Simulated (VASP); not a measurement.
Method: PBE GGA, VASP's PBE PAW potentials (set 64) (plane waves; VASP 6.6.1).

VASP ran on this input.

### KPOINTS
```
Automatic mesh
0
Gamma
6 6 3
0 0 0
```

File POSCAR:
```
Si
1
    3.8542107340     0.0000000000     0.0000000000
   -1.9271053670     3.3378439491     0.0000000000
    0.0000000000     0.0000000000     6.3618670051
Si
4
Direct
  0.3333330000   0.6666670000   0.0629103007
  0.6666670000   0.3333330000   0.9370896993
  0.6666670000   0.3333330000   0.5629103007
  0.3333330000   0.6666670000   0.4370896993
```

INCAR:
```
SYSTEM = Si
PREC = Accurate; ENCUT = 400; LREAL = F
LASPH = T
EDIFF = 1E-6; NELM = 100; ALGO = Normal
ISMEAR = 0; SIGMA = 0.05
GGA = PE
LWAVE = F; LCHARG = T
```

POTCAR, in this order: Si (PBE.64 set). Program: vasp_std.

Estimate the energy per atom (σ→0).

| Item | Result |
|---|---|
| energy per atom (σ→0) | -5.405 eV/atom |

OSZICAR:
```
...
DAV:   5    -0.219657286403E+02   -0.78417E-03   -0.78156E-03   420   0.597E-01    0.672E+00
DAV:   6    -0.217272306206E+02    0.23850E+00   -0.11889E-01   384   0.194E+00    0.411E+00
DAV:   7    -0.216159633681E+02    0.11127E+00   -0.25120E-01   388   0.292E+00    0.238E-01
DAV:   8    -0.216182746651E+02   -0.23113E-02   -0.13210E-02   408   0.759E-01    0.979E-02
DAV:   9    -0.216187859246E+02   -0.51126E-03   -0.72807E-04   404   0.193E-01    0.803E-02
DAV:  10    -0.216189179865E+02   -0.13206E-03   -0.20264E-04   380   0.909E-02    0.148E-02
DAV:  11    -0.216189178471E+02    0.13941E-06   -0.24102E-06   416   0.116E-02
   1 F= -.21618918E+02 E0= -.21618918E+02  d E =-.382095E-11
```

The structure comes from a computed database's Si entry (P6_3/mmc); how it stands against other phases isn't given here. It was relaxed first.
